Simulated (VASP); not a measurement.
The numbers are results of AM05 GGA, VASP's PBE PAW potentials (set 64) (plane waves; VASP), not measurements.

VASP ran on this input.

### KPOINTS
```
Automatic mesh
0
Gamma
7 7 7
0 0 0
```

### INCAR
```
SYSTEM = EuS
PREC = Accurate; ENCUT = 400; LREAL = .False.
LASPH = .True.
EDIFF = 1E-6; NELM = 100; ALGO = Normal
LMAXMIX = 6
ISMEAR = 0; SIGMA = 0.05
GGA = AM
ISIF = 2
LWAVE = .False.; LCHARG = .False.
```

### POSCAR
```
EuS
1
    0.0000000000     3.0447000000     3.0447000000
    3.0447000000     0.0000000000     3.0447000000
    3.0447000000     3.0447000000     0.0000000000
Eu S
1 1
Direct
  0.0000000000   0.0000000000   0.0000000000
  0.5000000000   0.5000000000   0.5000000000
```

POTCAR, in this order: Eu_2 S (PBE.64 set). Program: vasp_std.

Output

### OUTCAR
```
 ion  position               nearest neighbor table
   1  0.000  0.000  0.000-   2 3.04   2 3.04   2 3.04   2 3.04   2 3.04   2 3.04
   2  0.500  0.500  0.500-   1 3.04   1 3.04   1 3.04   1 3.04   1 3.04   1 3.04
  LATTYP: Found a face centered cubic cell.
 ALAT       =     6.0894000000
 Subroutine PRICEL returns:
 Original cell was already a primitive cell.
 Subroutine GETGRP returns: Found 48 space group operations
The static configuration has the point symmetry O_h .
The dynamic configuration has the point symmetry O_h .
 Subroutine INISYM returns: Found 48 space group operations
 Subroutine IBZKPT returns following result:
 Found     20 irreducible k-points:

 Following reciprocal coordinates:
            Coordinates               Weight
  0.000000  0.000000  0.000000      1.000000
  0.142857  0.000000  0.000000      8.000000
  0.285714  0.000000  0.000000      8.000000
  0.428571  0.000000  0.000000      8.000000
  0.142857  0.142857  0.000000      6.000000
  0.285714  0.142857  0.000000     24.000000
  0.428571  0.142857  0.000000     24.000000
 -0.428571  0.142857  0.000000     24.000000
 -0.285714  0.142857  0.000000     24.000000
 -0.142857  0.142857  0.000000     12.000000
  0.285714  0.285714  0.000000      6.000000
  0.428571  0.285714  0.000000     24.000000
 -0.428571  0.285714  0.000000     24.000000
 -0.285714  0.285714  0.000000     12.000000
  0.428571  0.428571  0.000000      6.000000
 -0.428571  0.428571  0.000000     12.000000
  0.428571  0.285714  0.142857     24.000000
 -0.428571  0.285714  0.142857     48.000000
 -0.428571  0.428571  0.142857     24.000000
 -0.285714  0.428571  0.142857     24.000000
   k-points           NKPTS =     20   k-points in BZ     NKDIM =     20   number of bands    NBANDS=     11
   number of dos      NEDOS =    301   number of ions     NIONS =      2
   total plane-waves  NPLWV =  21952
   dimension x,y,z NGX =    28 NGY =   28 NGZ =   28
   dimension x,y,z NGXF=    56 NGYF=   56 NGZF=   56
   ions per type =               1   1
   PREC   = accura    normal or accurate (medium, high low for compatibility)
   ISTART =      0    job   : 0-new  1-cont  2-samecut
   ICHARG =      2    charge: 1-file 2-atom 10-const
   ISPIN  =      1    spin polarized calculation?
   LNONCOLLINEAR =      F non collinear calculations
   LSORBIT =      F    spin-orbit coupling
   INIWAV =      1    electr: 0-lowe 1-rand  2-diag
   ENCUT  =  400.0 eV  29.40 Ry    5.42 a.u.   7.02  7.02  7.02*2*pi/ulx,y,z
   NELM   =    100;   NELMIN=  2; NELMDL= -5     # of ELM steps
   EDIFF  = 0.1E-05   stopping-criterion for ELM
   LREAL  =      F    real-space projection
   NLSPLINE    = F    spline interpolate recip. space projectors
   LMAXMIX     =    6 max onsite mixed and CHGCAR
   VOSKOWN=      0    Vosko Wilk Nusair interpolation
   EDIFFG = 0.1E-04   stopping-criterion for IOM
   NSW    =      0    number of steps for IOM
   NBLOCK =      1;   KBLOCK =      1    inner block; outer block
   IBRION =     -1    ionic relax: 0-MD 1-quasi-New 2-CG
   NFREE  =      0    steps in history (QN), initial steepest desc. (CG)
   ISIF   =      2    stress and relaxation
   ISYM   =      2    0-nonsym 1-usesym 2-fastsym
   TEIN   =    0.0    initial temperature
   TEBEG  =    0.0;   TEEND  =   0.0 temperature during run
   SMASS  =  -3.00    Nose mass-parameter (am)
   PSTRESS=    0.0 pullay stress
   NELECT =      14.0000    total number of electrons
   EFERMI =   0.00;   METHOD = LEGACY
   ISMEAR =     0;   SIGMA  =   0.05  broadening in eV -4-tet -1-fermi 0-gaus
   IALGO  =     38    algorithm
   LDIAG  =      T    sub-space diagonalisation (order eigenvalues)
   IMIX   =      4    mixing-type and parameters
     AMIX     =   0.40;   BMIX     =  1.00
     AMIX_MAG =   1.60;   BMIX_MAG =  1.00
...
```

**OSZICAR**
```
       N       E                     dE             d eps       ncg     rms          rms(c)
DAV:   1     0.649728039652E+02    0.64973E+02   -0.52566E+03   448   0.913E+02
DAV:   2    -0.424345466407E+01   -0.69216E+02   -0.65248E+02   643   0.268E+02
DAV:   3    -0.107596502288E+02   -0.65162E+01   -0.63452E+01   731   0.623E+01
DAV:   4    -0.108716543634E+02   -0.11200E+00   -0.11183E+00   680   0.732E+00
DAV:   5    -0.108742629832E+02   -0.26086E-02   -0.26078E-02   738   0.103E+00    0.109E+01
DAV:   6    -0.105960267905E+02    0.27824E+00   -0.88053E-01   696   0.513E+00    0.777E+00
DAV:   7    -0.106120807586E+02   -0.16054E-01   -0.12576E-01   776   0.237E+00    0.299E+00
DAV:   8    -0.106197198103E+02   -0.76391E-02   -0.16510E-02   607   0.901E-01    0.192E-01
DAV:   9    -0.106204056457E+02   -0.68584E-03   -0.94380E-04   599   0.319E-01    0.128E-01
DAV:  10    -0.106209023481E+02   -0.49670E-03   -0.86081E-04   534   0.197E-01    0.603E-02
DAV:  11    -0.106208934040E+02    0.89441E-05   -0.93677E-05   725   0.719E-02    0.135E-02
DAV:  12    -0.106208954611E+02   -0.20571E-05   -0.39045E-06   549   0.157E-02    0.868E-03
DAV:  13    -0.106208956651E+02   -0.20406E-06   -0.22671E-06   744   0.128E-02
   1 F= -.10620896E+02 E0= -.10620896E+02  d E =-.306984E-13
```

OUTCAR:
```
------------------------ aborting loop because EDIFF is reached ----------------------------------------
  FORCE on cell =-STRESS in cart. coord.  units (eV):
  Direction    XX          YY          ZZ          XY          YZ          ZX
  --------------------------------------------------------------------------------------
  Total       -2.3144739     -2.3144739     -2.3144739      0.0000000      0.0000000      0.0000000
  in kB      -65.6900130    -65.6900130    -65.6900130      0.0000000      0.0000000      0.0000000
  external PRESSURE =     -65.6900130 kB  Pullay stress =       0.0000000 kB
  volume of cell :       56.45
      direct lattice vectors                 reciprocal lattice vectors
     0.000000000  3.044700000  3.044700000    -0.164219792  0.164219792  0.164219792
     3.044700000  0.000000000  3.044700000     0.164219792 -0.164219792  0.164219792
     3.044700000  3.044700000  0.000000000     0.164219792  0.164219792 -0.164219792
  FREE ENERGIE OF THE ION-ELECTRON SYSTEM (eV)
  ---------------------------------------------------
  free  energy   TOTEN  =       -10.6208956651 eV

  energy  without entropy=      -10.6208956651  energy(sigma->0) =      -10.62089567
```
(Selected blocks of OUTCAR.)

OUTCAR:
```
 val. band max:        1.2974291278   @ k =   0.0000   0.0000   0.0000

 cond. band min:       3.5668139553   @ k =   0.4286   0.4286   0.0000


 Fermi energy:         1.5362142405

 k-point     1 :       0.0000    0.0000    0.0000
  band No.  band energies     occupation
      1     -15.1225      2.00000
      2     -15.1225      2.00000
      3     -15.1225      2.00000
      4      -9.4450      2.00000
      5       1.2974      2.00000
      6       1.2974      2.00000
      7       1.2974      2.00000
      8       4.5885      0.00000
      9       5.3667      0.00000
     10       5.3667      0.00000
     11       5.3667      0.00000

 k-point     2 :       0.1429    0.0000    0.0000
  band No.  band energies     occupation
      1     -15.1878      2.00000
      2     -15.1268      2.00000
      3     -15.1268      2.00000
      4      -9.3053      2.00000
      5       0.5950      2.00000
      6       1.0187      2.00000
      7       1.0187      2.00000
      8       5.1773      0.00000
      9       5.6867      0.00000
     10       5.6867      0.00000
     11       5.6939      0.00000

 k-point     3 :       0.2857    0.0000    0.0000
  band No.  band energies     occupation
      1     -15.3267      2.00000
      2     -15.1364      2.00000
      3     -15.1364      2.00000
      4      -8.9881      2.00000
      5      -0.4843      2.00000
      6       0.5244      2.00000
      7       0.5244      2.00000
      8       5.5722      0.00000
      9       6.5456      0.00000
     10       6.5456      0.00000
     11       7.1374      0.00000

 k-point     4 :       0.4286    0.0000    0.0000
  band No.  band energies     occupation
      1     -15.4313      2.00000
      2     -15.1440      2.00000
      3     -15.1440      2.00000
      4      -8.7268      2.00000
      5      -1.1604      2.00000
      6       0.2059      2.00000
      7       0.2059      2.00000
      8       6.3517      0.00000
      9       7.5484      0.00000
...
```

The 4f electrons are frozen in the core of the lanthanide potential, so 4f levels, which can set the real gap, and their magnetism are missing.

The compound is EuS in the rock salt structure. The cell was not relaxed at this level. The run is one of a series of settings (GGA = AM against the base run), some of them coarse on purpose.
